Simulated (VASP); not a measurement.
All values below come from LDA (Ceperley-Alder, Perdew-Zunger), VASP's LDA PAW potentials (set 64) (plane waves; VASP).

The input files of a VASP run:

### KPOINTS
```
k-points along high-symmetry lines
8
Line-mode
Reciprocal
  0.000000   0.000000   0.000000 ! GAMMA
 -0.500000   0.500000   0.000000 ! Y

 -0.500000   0.500000   0.000000 ! Y
 -0.273866   0.726134   0.000000 ! C_0

  0.273866   0.273866   0.000000 ! SIGMA_0
  0.000000   0.000000   0.000000 ! GAMMA

  0.000000   0.000000   0.000000 ! GAMMA
  0.000000   0.000000   0.500000 ! Z

  0.000000   0.000000   0.500000 ! Z
  0.273866   0.273866   0.500000 ! A_0

 -0.273866   0.726134   0.500000 ! E_0
 -0.500000   0.500000   0.500000 ! T

 -0.500000   0.500000   0.500000 ! T
 -0.500000   0.500000   0.000000 ! Y

  0.000000   0.000000   0.000000 ! GAMMA
  0.000000   0.500000   0.000000 ! S

  0.000000   0.500000   0.000000 ! S
  0.000000   0.500000   0.500000 ! R

  0.000000   0.500000   0.500000 ! R
  0.000000   0.000000   0.500000 ! Z

  0.000000   0.000000   0.500000 ! Z
 -0.500000   0.500000   0.500000 ! T
```

### POSCAR
```
NaHO
1
    1.6662658676    -5.2109163255     0.0000000000
    1.6662658676     5.2109163255    -0.0000000000
    0.0000000000     0.0000000000     3.2824132882
Na H O
2 2 2
Direct
  0.3410437250   0.6589562750   0.2500000000
  0.6589562750   0.3410437250   0.7500000000
  0.0320690789   0.9679309211   0.2500000000
  0.9679309211   0.0320690789   0.7500000000
  0.8739160583   0.1260839417   0.7500000000
  0.1260839417   0.8739160583   0.2500000000
```

**INCAR**
```
LCHARG  =  .False.
EDIFF  =  1E-7   ! SCF stop (eV)
ISMEAR  =  0   ! Gaussian
SYSTEM  =  NaHO
ICHARG  =  11   ! fixed density
SIGMA  =  0.05
PREC  =  Accurate
NELM  =  100   ! most electronic steps
LREAL  =  .False.   ! projection in real space or not
LWAVE  =  .False.
ENCUT  =  520
LORBIT  =  11
ALGO  =  Normal   ! blocked Davidson
LASPH  =  .True.
```

POTCAR, in this order: Na_pv H O (LDA.64 set). Program: vasp_std. Read from the step before: CHGCAR.

What VASP printed:

### OSZICAR
```
       N       E                     dE             d eps       ncg     rms          rms(c)
DAV:   1     0.259260039705E+03    0.25926E+03   -0.15608E+04  3168   0.185E+03
DAV:   2    -0.690782449750E+01   -0.26617E+03   -0.25811E+03  3728   0.448E+02
DAV:   3    -0.282313106606E+02   -0.21323E+02   -0.20752E+02  3608   0.128E+02
DAV:   4    -0.287960338468E+02   -0.56472E+00   -0.56387E+00  3876   0.214E+01
DAV:   5    -0.288052335073E+02   -0.91997E-02   -0.91980E-02  3728   0.257E+00
DAV:   6    -0.288054106444E+02   -0.17714E-03   -0.17714E-03  3824   0.367E-01
DAV:   7    -0.288054154714E+02   -0.48270E-05   -0.48270E-05  3830   0.573E-02
DAV:   8    -0.288054156308E+02   -0.15940E-06   -0.15938E-06  3836   0.104E-02
DAV:   9    -0.288054156358E+02   -0.50031E-08   -0.50605E-08  2484   0.194E-03
   1 F= -.28805416E+02 E0= -.28805416E+02  d E =-.718247E-13
```

OUTCAR:
```
 val. band max:       -0.2397440926   @ k =   0.0000   0.0000   0.0000

 cond. band min:       2.9049803123   @ k =   0.0000   0.0000   0.0000



 k-point     1 :       0.0000    0.0000    0.0000
  band No.  band energies     occupation
      1     -21.1654      2.00000
      2     -21.0642      2.00000
      3     -21.0005      2.00000
      4     -20.9931      2.00000
      5     -20.9299      2.00000
      6     -20.9199      2.00000
      7     -17.6606      2.00000
      8     -16.7491      2.00000
      9      -5.9047      2.00000
     10      -3.7673      2.00000
     11      -0.8788      2.00000
     12      -0.6686      2.00000
     13      -0.5045      2.00000
     14      -0.2397      2.00000
     15       2.9050      0.00000
     16       8.3597      0.00000
     17       8.8719      0.00000
     18      10.7725      0.00000

 k-point     2 :      -0.0714    0.0714    0.0000
  band No.  band energies     occupation
      1     -21.1648      2.00000
      2     -21.0661      2.00000
      3     -21.0007      2.00000
      4     -20.9930      2.00000
      5     -20.9298      2.00000
      6     -20.9201      2.00000
      7     -17.6533      2.00000
      8     -16.7552      2.00000
      9      -5.8878      2.00000
     10      -3.8022      2.00000
     11      -0.8736      2.00000
     12      -0.6832      2.00000
     13      -0.4887      2.00000
     14      -0.2464      2.00000
     15       2.9572      0.00000
     16       8.2660      0.00000
     17       8.8951      0.00000
     18      10.7103      0.00000

 k-point     3 :      -0.1429    0.1429    0.0000
  band No.  band energies     occupation
      1     -21.1631      2.00000
      2     -21.0713      2.00000
      3     -21.0010      2.00000
      4     -20.9925      2.00000
      5     -20.9295      2.00000
      6     -20.9205      2.00000
      7     -17.6322      2.00000
      8     -16.7724      2.00000
      9      -5.8377      2.00000
     10      -3.9018      2.00000
...
```

The density is held fixed in this step, so its total energy and stress have no physical meaning.

The structure comes from a computed database's NaHO entry (Cmcm); how it stands against other phases isn't given here. It was relaxed first, which changed the volume by -7 %.
